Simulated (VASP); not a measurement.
Consider the following.

```yaml
crystal:
  lattice:
    - [4.07274, 0.00000, 0.00000]
    - [-2.03637, 3.52709, 0.00000]
    - [0.00000, 0.00000, 7.04378]
  atoms:
    - { symbol: V, position: [0.00000, 0.00000, 0.00000] }
    - { symbol: I, position: [0.66667, 0.33333, 0.77684] }
    - { symbol: I, position: [0.33333, 0.66667, 0.22316] }
```

Method: LDA (Ceperley-Alder, Perdew-Zunger), VASP's LDA PAW potentials (set 64) (plane waves; VASP 6.6.1). Settings: 300 eV cut-off, 6×6×3 Γ-centred mesh, Fermi-Dirac smearing of 0.020 eV, potentials V_sv I.

At this cut-off the stress carries a Pulay error, which pulls relaxed volumes low. The run is spin-polarised, and with one V per cell it can only hold ferromagnetic order between V sites; real VI2 orders antiferromagnetically at low temperature.

### Question
Estimate the cell moment, energy per atom (σ→0), pressure, largest force.

### Answer

| Quantity | Value |
|---|---|
| cell moment | 3.00 μB |
| energy per atom (σ→0) | -476.2 kJ/mol-atom |
| pressure | -3.15 GPa |
| largest force | 0.433 eV/Å |

### Question
Give the moment on each site (PAW-sphere projection).

### Answer

```json
[
 {"site": "V1", "moment (μB)": "2.61"},
 {"site": "I2", "moment (μB)": "-0.03"},
 {"site": "I3", "moment (μB)": "-0.03"}
]
```

Only differences to runs with the same potentials and settings are physical.

The structure comes from a computed database's VI2 entry (P-3m1); how it stands against other phases isn't given here. The cell was not relaxed at this level.
